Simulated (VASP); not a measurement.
# ZrCl5 (P-43m) in VASP: single point with PBE

Aim: the single point of ZrCl5 with PBE.

All numbers are computed with VASP 6.6.1; they aren't measurements. Logs are shortened: lines on timing, memory, paths and dates and some standing lists are left out, and cuts for length are marked.

## Step 1: The cell of the first run

It takes space group P-43m (No. 215, cubic). Conventional cell: a = 6.824 Å, b = 6.824 Å, c = 6.824 Å, α = 90.00°, β = 90.00°, γ = 90.00°. Zr (site symmetry -43m) has 4 Cl at 2.33 Å within 3.1 Å. Cl (site symmetry 3m) has 1 Zr at 2.33 Å within 3.1 Å. Within 4.7 Å of Cl (site symmetry -43m) lie 4 Cl at 3.58 Å.

The cell was generated, and may not be a known phase.

## Step 2: Single point, PBE, collinear spin

INCAR reads:

```
PREC = Accurate ; ENCUT = 520
EDIFF = 1E-7 ; ISMEAR = 0
SIGMA = 0.1 ; LREAL = F
LASPH = T ; NELM = 150
ALGO = Normal ; ISIF = 2
LWAVE = F ; LCHARG = F
ISPIN = 2 ; MAGMOM = 0 0 0 0 0 0.95
LORBIT = 11 ; LMAXMIX = 4
GGA = PE ; NBANDS = 36
```

KPOINTS reads:

```
regular mesh
0
Gamma
  6 6 6
```

POSCAR reads:

```
ZrCl5
1.0
    6.8236860350      0.0000000000      0.0000000000
    0.0000000000      6.8236860350      0.0000000000
    0.0000000000      0.0000000000      6.8236860350
Zr Cl
1 5
Direct
    0.0000000000      0.0000000000      0.0000000000
    0.8027862537      0.8027862537      0.8027862537
    0.1972137463      0.1972137463      0.8027862537
    0.1972137463      0.8027862537      0.1972137463
    0.8027862537      0.1972137463      0.1972137463
    0.5000000000      0.5000000000      0.5000000000
```

Potentials or basis: VASP PAW PBE potentials, release 64 (Zr_sv, Cl).

Command:

```sh
$ cat potpaw_PBE.64/Zr_sv/POTCAR potpaw_PBE.64/Cl/POTCAR > POTCAR
$ mpirun -np 1 vasp_std > vasp.out
```

OUTCAR:

```text
PREC = Accurate
   ENCUT = 520
   EDIFF = 1E-7
   ISMEAR = 0
   LREAL = F
   LASPH = T
   NELM = 150
   ISIF = 2
   ISPIN = 2
   LORBIT = 11
   GGA = PE

 ion  position               nearest neighbor table
   1  0.000  0.000  0.000-   2 2.33   3 2.33   4 2.33   5 2.33
   2  0.803  0.803  0.803-   1 2.33
   3  0.197  0.197  0.803-   1 2.33
   4  0.197  0.803  0.197-   1 2.33
   5  0.803  0.197  0.197-   1 2.33
   6  0.500  0.500  0.500-

  LATTYP: Found a simple cubic cell.
 ALAT       =     6.8236860350

  Lattice vectors:

 A1 = (   6.8236860350,   0.0000000000,   0.0000000000)
 A2 = (   0.0000000000,   6.8236860350,   0.0000000000)
 A3 = (   0.0000000000,   0.0000000000,   6.8236860350)

Analysis of symmetry for initial positions (statically):
=====================================================================
 Subroutine PRICEL returns:
 Original cell was already a primitive cell.

 Routine SETGRP: Setting up the symmetry group for a
 simple cubic supercell.

 Subroutine GETGRP returns: Found 24 space group operations
 (whereof 24 operations were pure point group operations)
 out of a pool of 48 trial point group operations.

The static configuration has the point symmetry T_d .

Analysis of symmetry for dynamics (positions and initial velocities):
=====================================================================
 Subroutine PRICEL returns:
 Original cell was already a primitive cell.

 Routine SETGRP: Setting up the symmetry group for a
 simple cubic supercell.

 Subroutine GETGRP returns: Found 24 space group operations
 (whereof 24 operations were pure point group operations)
 out of a pool of 48 trial point group operations.

The dynamic configuration has the point symmetry T_d .

Analysis of structural, dynamic, and magnetic symmetry:
=====================================================================
 Subroutine PRICEL returns:
 Original cell was already a primitive cell.

 Routine SETGRP: Setting up the symmetry group for a
 simple cubic supercell.

 Subroutine GETGRP returns: Found 24 space group operations
 (whereof 24 operations were pure point group operations)
 out of a pool of 48 trial point group operations.

The overall configuration has the point symmetry T_d .

 Subroutine INISYM returns: Found 24 space group operations
 (whereof 24 operations are pure point group operations),
[... 129 lines left out ...]
   LRPA    =     F    only Hartree local field effects (RPA)
 spin polarized calculation
 Gauss-broadening in eV      SIGMA  =   0.10
  energy-cutoff  :      520.00
  volume of cell :      317.73
 maximum number of plane-waves:      8608
 NGX is ok and might be reduce to    54
   NGX = 25   NGY = 25   NGZ = 25

 number of electron      46.9999998 magnetization       0.9999995

 Free energy of the ion-electron system (eV)
  ---------------------------------------------------
  ext. energy  EPLUGINS =         0.00000000
  ---------------------------------------------------
  free energy    TOTEN  =       -25.06351440 eV

  energy without entropy =      -24.98711414  energy(sigma->0) =      -25.02531427

 E-fermi :  -3.7385     XC(G=0):  -5.5448

 val. band max:       -3.7463825900   @ k =   0.5000   0.5000   0.5000
 cond. band min:       0.4067162080   @ k =   0.0000   0.0000   0.0000
 fundamental gap:      4.1530987980
 Fermi energy:        -3.7385163039

 spin component 1

 k-point     1 :       0.0000    0.0000    0.0000
  band No.  band energies     occupation
      1     -51.5337      1.00000
      2     -29.6397      1.00000
      3     -29.6397      1.00000
      4     -29.6397      1.00000
      5     -16.8795      1.00000
      6     -16.7093      1.00000
[... 749 lines left out ...]
     34       5.1683      0.00000
     35       5.1683      0.00000
 Fermi energy:        -3.7385163039

 spin component 2

 k-point     1 :       0.0000    0.0000    0.0000
  band No.  band energies     occupation
      1     -51.5301      1.00000
      2     -29.6355      1.00000
      3     -29.6355      1.00000
      4     -29.6355      1.00000
      5     -16.7978      1.00000
      6     -16.5406      1.00000
[... 749 lines left out ...]
     34       5.2278      0.00000
     35       5.2278      0.00000
 [bands above 35 left out]

------------------------ aborting loop because EDIFF is reached ----------------------------------------

  FORCE on cell =-STRESS in cart. coord.  units (eV):
  Direction    XX          YY          ZZ          XY          YZ          ZX
  --------------------------------------------------------------------------------------
  -------------------------------------------------------------------------------------
  Total       -0.0797778     -0.0797778     -0.0797778      0.0000000     -0.0000000      0.0000000
  in kB       -0.4022866     -0.4022866     -0.4022866      0.0000000     -0.0000000      0.0000000
  external PRESSURE =      -0.4022866 kB  Pullay stress =       0.0000000 kB

 VOLUME and BASIS-vectors are now :
 -----------------------------------------------------------------------------
  energy-cutoff  :      520.00
  volume of cell :      317.73
      direct lattice vectors                 reciprocal lattice vectors
     6.823686035  0.000000000  0.000000000     0.146548360  0.000000000  0.000000000
     0.000000000  6.823686035  0.000000000     0.000000000  0.146548360  0.000000000
     0.000000000  0.000000000  6.823686035     0.000000000  0.000000000  0.146548360

 POSITION                                       TOTAL-FORCE (eV/Angst)
 -----------------------------------------------------------------------------------
      0.00000      0.00000      0.00000         0.000000      0.000000      0.000000
      5.47796      5.47796      5.47796         0.005018      0.005018      0.005018
      1.34572      1.34572      5.47796        -0.005018     -0.005018      0.005018
      1.34572      5.47796      1.34572        -0.005018      0.005018     -0.005018
      5.47796      1.34572      1.34572         0.005018     -0.005018     -0.005018
      3.41184      3.41184      3.41184         0.000000      0.000000      0.000000
 -----------------------------------------------------------------------------------
    total drift:                               -0.000000     -0.000000     -0.000000

  FREE ENERGIE OF THE ION-ELECTRON SYSTEM (eV)
  ---------------------------------------------------
  free  energy   TOTEN  =       -25.0635144021 eV

  energy  without entropy=      -24.9871141353  energy(sigma->0) =      -25.02531427

 total charge

# of ion       s       p       d       tot
------------------------------------------
    1        2.197   6.010   1.529   9.735
    2        1.607   3.521   0.000   5.128
    3        1.607   3.521   0.000   5.128
    4        1.607   3.521   0.000   5.128
    5        1.607   3.521   0.000   5.128
    6        1.623   3.297   0.000   4.920
--------------------------------------------------
tot         10.246  23.391   1.529  35.166

 magnetization (x)

# of ion       s       p       d       tot
------------------------------------------
    1        0.001   0.001   0.005   0.006
    2        0.001   0.011   0.000   0.012
    3        0.001   0.011   0.000   0.012
    4        0.001   0.011   0.000   0.012
    5        0.001   0.011   0.000   0.012
    6        0.013   0.658   0.000   0.671
--------------------------------------------------
tot          0.016   0.703   0.005   0.724
```

stdout:

```text
POSCAR found type information on POSCAR ZrCl
 POSCAR found :  2 types and       6 ions
 scaLAPACK will be used
 LDA part: xc-table for (Slater+PW92), standard interpolation
 POSCAR, INCAR and KPOINTS ok, starting setup
 FFT: planning ... GRIDC
 FFT: planning ... GRID_SOFT
 FFT: planning ... GRID
 WAVECAR not read
 entering main loop
```

Wall time 9.6 min (1 thread of AMD EPYC (Zen 3), shared host); peak memory 0.66 GiB.

What came out:

| Quantity | Value |
| --- | --- |
| Free energy | -25.0635 eV |
| Pressure | 0.0 GPa |
| Largest force | 0.009 eV/Å |
| Band gap on the k mesh | zero (filled and empty bands overlap) |
| Net moment | 1.00 μB per cell |
| Site moments | Zr +0.01; Cl +0.01, +0.67 (each value once) μB |
| Valence electrons inside the program's atomic spheres | Zr 9.73; Cl 5.13, 4.92 (each value once) |

Forces in eV/Å, atoms in the order of the input:
```
Zr   0.000  0.000  0.000
Cl   0.005  0.005  0.005
Cl  -0.005 -0.005  0.005
Cl  -0.005  0.005 -0.005
Cl   0.005 -0.005 -0.005
Cl   0.000  0.000  0.000
```

Levels at points of the mesh, in eV from the Fermi level:
Spin up:
| k point | band 21 | band 22 | band 23 | band 24 | band 25 | band 26 | band 27 | band 28 |
| --- | --- | --- | --- | --- | --- | --- | --- | --- |
| (0.00, 0.00, 0.00) | -0.72 | -0.61 | -0.61 | -0.61 | 4.15 | 4.15 | 5.04 | 5.04 |
| (0.50, 0.00, 0.00) | -0.80 | -0.65 | -0.55 | -0.55 | 4.17 | 4.20 | 5.08 | 5.08 |
| (0.50, 0.50, 0.00) | -0.84 | -0.57 | -0.57 | -0.53 | 4.20 | 4.22 | 5.02 | 5.12 |
| (0.50, 0.50, 0.50) | -0.73 | -0.55 | -0.55 | -0.55 | 4.23 | 4.23 | 5.12 | 5.12 |
Spin down:
| k point | band 21 | band 22 | band 23 | band 24 | band 25 | band 26 | band 27 | band 28 |
| --- | --- | --- | --- | --- | --- | --- | --- | --- |
| (0.00, 0.00, 0.00) | -0.60 | -0.02 | -0.02 | -0.02 | 4.15 | 4.15 | 5.05 | 5.05 |
| (0.50, 0.00, 0.00) | -0.57 | -0.05 | -0.03 | -0.03 | 4.18 | 4.20 | 5.09 | 5.09 |
| (0.50, 0.50, 0.00) | -0.52 | -0.04 | -0.03 | -0.03 | 4.21 | 4.22 | 5.03 | 5.13 |
| (0.50, 0.50, 0.50) | -0.54 | -0.01 | -0.01 | -0.01 | 4.23 | 4.23 | 5.13 | 5.13 |

The gap in the log of VASP goes by the Fermi energy; the results here count the filled bands.